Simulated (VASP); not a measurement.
# LaBr3 (Pm-3m) in VASP: a series of runs

The runs below take LaBr3 through single point, relaxation of cell and atoms, with PBE.

Everything below comes from runs of VASP 6.6.1. Logs are shortened: lines on timing, memory, paths and dates and some standing lists are left out, and cuts for length are marked.

**1. The cell of the first run**

Symmetry: Pm-3m, No. 221, cubic system. The conventional cell has a = 4.796 Å, b = 4.796 Å, c = 4.796 Å, α = 90.00°, β = 90.00°, γ = 90.00°. Within 4.5 Å of La (site symmetry m-3m) lie 12 Br at 3.39 Å. Within 4.5 Å of Br (site symmetry 4/mmm) lie 4 La at 3.39 Å and 8 Br at 3.39 Å.

The cell was generated, and may not be a known phase.

**2. Single point, PBE**

Contents of INCAR:

```
SYSTEM = LaBr3
ALGO     = Normal         ! electronic algorithm
EDIFF    = 1E-6           ! SCF threshold, eV
ENCUT    = 500            ! plane-wave cutoff, eV
GGA      = PE             ! functional
GGA_COMPAT= .FALSE.      
ISIF     = 2              ! what is computed and relaxed
ISMEAR   = 0              ! smearing method
LASPH    = .TRUE.         ! aspherical terms in the spheres
LCHARG   = .FALSE.        ! write CHGCAR
LMAXMIX  = 6              ! l up to which the mixer works
LREAL    = .FALSE.        ! projectors in reciprocal space
LWAVE    = .FALSE.        ! write WAVECAR
NBANDS   = 24             ! bands
NELM     = 200            ! most SCF steps
PREC     = Accurate       ! precision mode
SIGMA    = 0.02           ! smearing width, eV
```

Contents of KPOINTS:

```
k-points
0
G
  6 6 6
  0 0 0
```

Contents of POSCAR:

```
LaBr3
1.0
    4.7964249173      0.0000000000      0.0000000000
    0.0000000000      4.7964249173      0.0000000000
    0.0000000000      0.0000000000      4.7964249173
La Br
1 3
Direct
    0.0000000000      0.0000000000      0.0000000000
    0.0000000000      0.5000000000      0.5000000000
    0.5000000000      0.0000000000      0.5000000000
    0.5000000000      0.5000000000      0.0000000000
```

Potentials or basis: VASP PAW PBE potentials, release 64 (La, Br).

Started as:

```
$ cat potpaw_PBE.64/La/POTCAR potpaw_PBE.64/Br/POTCAR > POTCAR
$ mpirun -np 1 vasp_std > vasp.out
```

OUTCAR:

```text
SYSTEM = LaBr3
   EDIFF = 1E-6
   ENCUT = 500
   GGA = PE
   ISIF = 2
   ISMEAR = 0
   LASPH = .TRUE.
   LREAL = .FALSE.
   NELM = 200
   PREC = Accurate

 ion  position               nearest neighbor table
   1  0.000  0.000  0.000-
   2  0.000  0.500  0.500-
   3  0.500  0.000  0.500-
   4  0.500  0.500  0.000-

  LATTYP: Found a simple cubic cell.
 ALAT       =     4.7964249173

  Lattice vectors:

 A1 = (   4.7964249173,   0.0000000000,   0.0000000000)
 A2 = (   0.0000000000,   4.7964249173,   0.0000000000)
 A3 = (   0.0000000000,   0.0000000000,   4.7964249173)

Analysis of symmetry for initial positions (statically):
=====================================================================
 Subroutine PRICEL returns:
 Original cell was already a primitive cell.

 Routine SETGRP: Setting up the symmetry group for a
 simple cubic supercell.

 Subroutine GETGRP returns: Found 48 space group operations
 (whereof 48 operations were pure point group operations)
 out of a pool of 48 trial point group operations.

The static configuration has the point symmetry O_h .

Analysis of symmetry for dynamics (positions and initial velocities):
=====================================================================
 Subroutine PRICEL returns:
 Original cell was already a primitive cell.

 Routine SETGRP: Setting up the symmetry group for a
 simple cubic supercell.

 Subroutine GETGRP returns: Found 48 space group operations
 (whereof 48 operations were pure point group operations)
 out of a pool of 48 trial point group operations.

The dynamic configuration has the point symmetry O_h .

 Subroutine INISYM returns: Found 48 space group operations
 (whereof 48 operations are pure point group operations),
 and found     1 'primitive' translations

----------------------------------------------------------------------------------------

                                     Primitive cell

  volume of cell :     110.3451

  direct lattice vectors                    reciprocal lattice vectors
     4.796424917  0.000000000  0.000000000     0.208488618  0.000000000  0.000000000
     0.000000000  4.796424917  0.000000000     0.000000000  0.208488618  0.000000000
     0.000000000  0.000000000  4.796424917     0.000000000  0.000000000  0.208488618

  length of vectors
     4.796424917  4.796424917  4.796424917     0.208488618  0.208488618  0.208488618

  position of ions in fractional coordinates (direct lattice)
     0.000000000  0.000000000  0.000000000
     0.000000000  0.500000000  0.500000000
     0.500000000  0.000000000  0.500000000
     0.500000000  0.500000000  0.000000000

  ion indices of the primitive-cell ions
   primitive index   ion index
                 1           1
                 2           2
                 3           3
                 4           4

----------------------------------------------------------------------------------------

 KPOINTS: k-points

Automatic generation of k-mesh.
 Grid dimensions read from file:
 generate k-points for:    6    6    6

 Generating k-lattice:

  Cartesian coordinates                     Fractional coordinates (reciprocal lattice)
     0.034748103  0.000000000  0.000000000     0.166666667  0.000000000  0.000000000
     0.000000000  0.034748103  0.000000000     0.000000000  0.166666667  0.000000000
     0.000000000  0.000000000  0.034748103     0.000000000  0.000000000  0.166666667

  Length of vectors
     0.034748103  0.034748103  0.034748103

  Shift w.r.t. Gamma in fractional coordinates (k-lattice)
     0.000000000  0.000000000  0.000000000

 Subroutine IBZKPT returns following result:
 ===========================================

 Found     20 irreducible k-points:

 Following reciprocal coordinates:
            Coordinates               Weight
  0.000000  0.000000  0.000000      1.000000
  0.166667  0.000000  0.000000      6.000000
  0.333333  0.000000  0.000000      6.000000
  0.500000  0.000000  0.000000      3.000000
  0.166667  0.166667  0.000000     12.000000
  0.333333  0.166667  0.000000     24.000000
[... 12 lines left out ...]
  0.500000  0.500000  0.333333      6.000000
  0.500000  0.500000  0.500000      1.000000
   k-points           NKPTS =     20   k-points in BZ     NKDIM =     20   number of bands    NBANDS=     24
   number of dos      NEDOS =    301   number of ions     NIONS =      4
   total plane-waves  NPLWV =  46656
   dimension x,y,z NGX =    36 NGY =   36 NGZ =   36
   dimension x,y,z NGXF=    72 NGYF=   72 NGZF=   72
   ions per type =               1   3
   NGX,Y,Z   is equivalent  to a cutoff of  12.48, 12.48, 12.48 a.u.
   NGXF,Y,Z  is equivalent  to a cutoff of  24.96, 24.96, 24.96 a.u.
 SYSTEM =  LaBr3
   PREC   = accura    normal or accurate (medium, high low for compatibility)
   ISTART =      0    job   : 0-new  1-cont  2-samecut
   ICHARG =      2    charge: 1-file 2-atom 10-const
   ISPIN  =      1    spin polarized calculation?
   LNONCOLLINEAR =      F non collinear calculations
   LSORBIT =      F    spin-orbit coupling
   LASPH  =      T    aspherical Exc in radial PAW
   ENCUT  =  500.0 eV  36.75 Ry    6.06 a.u.   8.74  8.74  8.74*2*pi/ulx,y,z
   NELM   =    200;   NELMIN=  2; NELMDL= -5     # of ELM steps
   EDIFF  = 0.1E-05   stopping-criterion for ELM
   LREAL  =      F    real-space projection
   EDIFFG = 0.1E-04   stopping-criterion for IOM
   NSW    =      0    number of steps for IOM
   IBRION =     -1    ionic relax: 0-MD 1-quasi-New 2-CG
   NFREE  =      0    steps in history (QN), initial steepest desc. (CG)
   ISIF   =      2    stress and relaxation
   ISYM   =      2    0-nonsym 1-usesym 2-fastsym
   POTIM  = 0.5000    time-step for ionic-motion
   TEBEG  =    0.0;   TEEND  =   0.0 temperature during run
   PSTRESS=    0.0 pullay stress
   NELECT =      32.0000    total number of electrons
   NUPDOWN=      -1.0000    fix difference up-down
   EMIN   =  10.00;   EMAX   =-10.00  energy-range for DOS
   EFERMI =   0.00;   METHOD = LEGACY
   ISMEAR =     0;   SIGMA  =   0.02  broadening in eV -4-tet -1-fermi 0-gaus
   EFERMI_NEDOS =   21; number of points for ismear=-14 and -15
   IALGO  =     38    algorithm
   IMIX   =      4    mixing-type and parameters
     AMIX     =   0.40;   BMIX     =  1.00
     AMIX_MAG =   1.60;   BMIX_MAG =  1.00
  volume/ion in A,a.u.               =      27.59       186.16
  Fermi-wavevector in a.u.,A,eV,Ry     =   1.083612  2.047730 15.976167  1.174215
  Thomas-Fermi vector in A             =   2.219682
   LORBIT       =      0    0 simple, 1 ext, 2 COOP (PROOUT), +10 PAW based schemes
   GGA     = PE    functional components
   LHFCALC =     F    Hartree Fock is set to
   AEXX    =    0.0000 exact exchange contribution
   IVDW    =     0    specifies the selected vdW correction
   LEPSILON=     F    determine dielectric tensor
   LRPA    =     F    only Hartree local field effects (RPA)
 non-spin polarized calculation
 Gauss-broadening in eV      SIGMA  =   0.02
  energy-cutoff  :      500.00
  volume of cell :      110.35
 maximum number of plane-waves:      2826
 NGX is ok and might be reduce to    36
   NGX = 17   NGY = 17   NGZ = 17

 number of electron      31.9999986 magnetization

 Free energy of the ion-electron system (eV)
  ---------------------------------------------------
  ext. energy  EPLUGINS =         0.00000000
  ---------------------------------------------------
  free energy    TOTEN  =       -15.69603816 eV

  energy without entropy =      -15.69603816  energy(sigma->0) =      -15.69603816

 E-fermi :   4.8687     XC(G=0):  -9.4769

 val. band max:        4.6779103851   @ k =   0.5000   0.5000   0.5000
 cond. band min:       5.5009151756   @ k =   0.0000   0.0000   0.0000
 fundamental gap:      0.8230047904
 Fermi energy:         4.8687492069

 k-point     1 :       0.0000    0.0000    0.0000
  band No.  band energies     occupation
      1     -29.1220      2.00000
      2     -12.6623      2.00000
      3     -12.6623      2.00000
      4     -12.6623      2.00000
      5     -10.5170      2.00000
      6      -9.1258      2.00000
[... 16 lines left out ...]
     23       5.9337      0.00000
     24       5.9337      0.00000

 k-point     2 :       0.1667    0.0000    0.0000
  band No.  band energies     occupation
      1     -29.1213      2.00000
      2     -12.7205      2.00000
      3     -12.6593      2.00000
      4     -12.6593      2.00000
      5     -10.3941      2.00000
      6      -9.1969      2.00000
[... 16 lines left out ...]
     23       5.8478      0.00000
     24       5.9551      0.00000

 k-point     3 :       0.3333    0.0000    0.0000
  band No.  band energies     occupation
      1     -29.1198      2.00000
      2     -12.8267      2.00000
      3     -12.6531      2.00000
      4     -12.6531      2.00000
      5     -10.0961      2.00000
      6      -9.4029      2.00000
[... 16 lines left out ...]
     23       5.8238      0.00000
     24       6.5617      0.00000

 k-point     4 :       0.5000    0.0000    0.0000
  band No.  band energies     occupation
      1     -29.1191      2.00000
      2     -12.8757      2.00000
      3     -12.6500      2.00000
      4     -12.6500      2.00000
      5      -9.8054      2.00000
      6      -9.6523      2.00000
[... 16 lines left out ...]
     23       5.8206      0.00000
     24       6.6305      0.00000

 k-point     5 :       0.1667    0.1667    0.0000
  band No.  band energies     occupation
      1     -29.1205      2.00000
      2     -12.7291      2.00000
      3     -12.6952      2.00000
      4     -12.6563      2.00000
      5     -10.2879      2.00000
      6      -9.2158      2.00000
[... 16 lines left out ...]
     23       5.8365      0.00000
     24       6.2567      0.00000

 k-point     6 :       0.3333    0.1667    0.0000
  band No.  band energies     occupation
      1     -29.1191      2.00000
      2     -12.8123      2.00000
      3     -12.6935      2.00000
      4     -12.6502      2.00000
      5     -10.0271      2.00000
      6      -9.3888      2.00000
[... 16 lines left out ...]
     23       5.8090      0.00000
     24       6.7519      0.00000
[... 271 lines left out ...]
 k-point    17 :       0.3333    0.3333    0.3333
  band No.  band energies     occupation
      1     -29.1156      2.00000
      2     -12.7575      2.00000
      3     -12.7193      2.00000
      4     -12.7193      2.00000
      5      -9.7376      2.00000
      6      -9.4507      2.00000
[... 16 lines left out ...]
     23       5.9288      0.00000
     24       7.0759      0.00000

 k-point    18 :       0.5000    0.3333    0.3333
  band No.  band energies     occupation
      1     -29.1149      2.00000
      2     -12.7604      2.00000
      3     -12.7288      2.00000
      4     -12.7050      2.00000
      5      -9.6522      2.00000
      6      -9.5423      2.00000
[... 16 lines left out ...]
     23       5.8858      0.00000
     24       7.1644      0.00000

 k-point    19 :       0.5000    0.5000    0.3333
  band No.  band energies     occupation
      1     -29.1143      2.00000
      2     -12.7415      2.00000
      3     -12.7415      2.00000
      4     -12.7023      2.00000
      5      -9.6007      2.00000
      6      -9.5561      2.00000
[... 16 lines left out ...]
     23       5.8442      0.00000
     24       7.0229      0.00000

 k-point    20 :       0.5000    0.5000    0.5000
  band No.  band energies     occupation
      1     -29.1136      2.00000
      2     -12.7232      2.00000
      3     -12.7232      2.00000
      4     -12.7232      2.00000
      5      -9.5902      2.00000
      6      -9.5902      2.00000
[... 16 lines left out ...]
     23       5.9336      0.00000
     24       6.8588      0.00000

------------------------ aborting loop because EDIFF is reached ----------------------------------------

  FORCE on cell =-STRESS in cart. coord.  units (eV):
  Direction    XX          YY          ZZ          XY          YZ          ZX
  --------------------------------------------------------------------------------------
  -------------------------------------------------------------------------------------
  Total       -0.0145494     -0.0145494     -0.0145494     -0.0000000      0.0000000     -0.0000000
  in kB       -0.2112532     -0.2112532     -0.2112532     -0.0000000      0.0000000     -0.0000000
  external PRESSURE =      -0.2112532 kB  Pullay stress =       0.0000000 kB

 VOLUME and BASIS-vectors are now :
 -----------------------------------------------------------------------------
  energy-cutoff  :      500.00
  volume of cell :      110.35
      direct lattice vectors                 reciprocal lattice vectors
     4.796424917  0.000000000  0.000000000     0.208488618  0.000000000  0.000000000
     0.000000000  4.796424917  0.000000000     0.000000000  0.208488618  0.000000000
     0.000000000  0.000000000  4.796424917     0.000000000  0.000000000  0.208488618

 POSITION                                       TOTAL-FORCE (eV/Angst)
 -----------------------------------------------------------------------------------
      0.00000      0.00000      0.00000         0.000000      0.000000      0.000000
      0.00000      2.39821      2.39821         0.000000      0.000000      0.000000
      2.39821      0.00000      2.39821         0.000000      0.000000      0.000000
      2.39821      2.39821      0.00000         0.000000      0.000000      0.000000
 -----------------------------------------------------------------------------------
    total drift:                                0.000000      0.000000      0.000000

  FREE ENERGIE OF THE ION-ELECTRON SYSTEM (eV)
  ---------------------------------------------------
  free  energy   TOTEN  =       -15.6960381631 eV

  energy  without entropy=      -15.6960381631  energy(sigma->0) =      -15.69603816
```

Wall time 47 s (1 thread of Intel Xeon 8481C, shared host); peak memory 0.24 GiB.

What came out:

| Quantity | Value |
| --- | --- |
| Free energy | -15.6960 eV |
| Pressure | 0.0 GPa |
| Band gap on the k mesh | 0.82 eV (least direct gap 0.98 eV) |

Caveat: spin-orbit coupling is left out, which moves the levels of the heavy elements.

**3. Relaxation of cell and atoms, PBE**

Contents of INCAR:

```
SYSTEM = LaBr3
ALGO = Normal ; EDIFF = 1E-7
EDIFFG = -0.01 ; ENCUT = 500
GGA = PE ; GGA_COMPAT = .False.
IBRION = 2 ; ISIF = 3
ISMEAR = 0 ; LASPH = .True.
LCHARG = .False. ; LMAXMIX = 6
LREAL = .False. ; LWAVE = .False.
NELM = 200 ; NELMIN = 4
NSW = 100 ; PREC = Accurate
SIGMA = 0.02
```

Contents of KPOINTS:

```
k-points
0
Gamma
  6 6 6
  0 0 0
```

POSCAR is that of step 2.

Potentials or basis: VASP PAW PBE potentials, release 64 (La, Br).

Started as:

```
$ cat potpaw_PBE.64/La/POTCAR potpaw_PBE.64/Br/POTCAR > POTCAR
$ mpirun -np 1 vasp_std > vasp.out
```

Run time: 70 s. Hardware: 1 thread of Intel Xeon (Emerald Rapids), shared host; peak memory 0.23 GiB.

It converged, with:

* Free energy: -15.6960 eV
* Pressure after relaxing: 0.0 GPa
* Band gap on the k mesh: 0.82 eV (least direct gap 0.98 eV)

Final structure:
```xyz
4
Lattice="4.7964 0.0000 0.0000 0.0000 4.7964 0.0000 0.0000 0.0000 4.7964" Properties=species:S:1:pos:R:3 pbc="T T T"
La    0.0000    0.0000    0.0000
Br    0.0000    2.3982    2.3982
Br    2.3982    0.0000    2.3982
Br    2.3982    2.3982    0.0000
```

Levels at points of the mesh, in eV from the valence-band top:
```csv
k point,band 12,band 13,band 14,band 15,band 16,band 17,band 18,band 19,band 20
"(0.00, 0.00, 0.00)",-2.26,-2.26,-0.27,-0.27,-0.27,0.82,0.82,1.02,1.09
"(0.50, 0.00, 0.00)",-2.72,-2.72,-1.97,-0.86,-0.86,0.94,0.99,1.01,1.01
"(0.50, 0.50, 0.00)",-2.81,-2.81,-2.04,-1.02,-0.06,0.94,0.94,0.98,1.04
"(0.50, 0.50, 0.50)",-0.91,-0.91,-0.91,0.00,0.00,0.98,0.98,0.98,1.08
```

Caveat: the relaxation stopped at its first step, so nothing moved; spin-orbit coupling is left out, which moves the levels of the heavy elements. A k mesh can miss the band edges.
